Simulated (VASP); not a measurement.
These are SCAN meta-GGA, VASP's PBE PAW potentials (set 64) (plane waves; VASP 6.6.1) values and carry that method's errors.

The input files of a VASP run:

POSCAR:
```
LiI
1
    0.0000000000     2.9850076084     2.9850076084
    2.9850076084     0.0000000000     2.9850076084
    2.9850076084     2.9850076084     0.0000000000
Li I
1 1
Direct
  0.0000000000   0.0000000000   0.0000000000
  0.5000000000   0.5000000000   0.5000000000
```

File KPOINTS_OPT:
```
k-points along high-symmetry lines
10
Line-mode
Reciprocal
  0.000000   0.000000   0.000000 ! GAMMA
  0.500000   0.000000   0.500000 ! X

  0.500000   0.000000   0.500000 ! X
  0.625000   0.250000   0.625000 ! U

  0.375000   0.375000   0.750000 ! K
  0.000000   0.000000   0.000000 ! GAMMA

  0.000000   0.000000   0.000000 ! GAMMA
  0.500000   0.500000   0.500000 ! L

  0.500000   0.500000   0.500000 ! L
  0.500000   0.250000   0.750000 ! W

  0.500000   0.250000   0.750000 ! W
  0.500000   0.000000   0.500000 ! X
```

### INCAR
```
SYSTEM = LiI
PREC = Accurate
ENCUT = 520
EDIFF = 1E-7
NELM = 100
ALGO = Normal
LREAL = .FALSE.
LASPH = .TRUE.
ISMEAR = -5
METAGGA = SCAN
LMIXTAU = .TRUE.
LMAXMIX = 4
LWAVE = .FALSE.
LCHARG = .FALSE.
LORBIT = 11
NEDOS = 601
ISIF = 2
```

### KPOINTS
```
Automatic mesh
0
Gamma
9 9 9
0 0 0
```

POTCAR, in this order: Li_sv I (PBE.64 set). Program: vasp_std.

Unless said otherwise, spin-orbit coupling is left out, though it shifts the bands of the heavy elements here.

Problem. Estimate the energy per atom (σ→0), band gap (over mesh and band path).

Solution. 
```json
{
 "energy per atom (σ→0)": "-2016.1 kJ/mol of atoms",
 "band gap (over mesh and band path)": "5.03 eV"
}
```

**OSZICAR**
```
...
DAV:  22    -0.417908827449E+02    0.33000E-05   -0.10755E-07   673   0.528E-03    0.226E-03
DAV:  23    -0.417908808289E+02    0.19160E-05   -0.81503E-08   664   0.503E-03    0.114E-03
DAV:  24    -0.417908804926E+02    0.33627E-06   -0.64242E-08   663   0.372E-03    0.354E-04
DAV:  25    -0.417908807448E+02   -0.25219E-06   -0.35901E-09   363   0.987E-04    0.238E-04
DAV:  26    -0.417908807173E+02    0.27524E-07   -0.15497E-09   361   0.615E-04
   1 F= -.41790881E+02 E0= -.41790881E+02  d E =0.000000E+00
       N       E                     dE             ncg
       N       E                     dE             ncg
```

The compound is LiI in the rock salt structure. It was relaxed first.
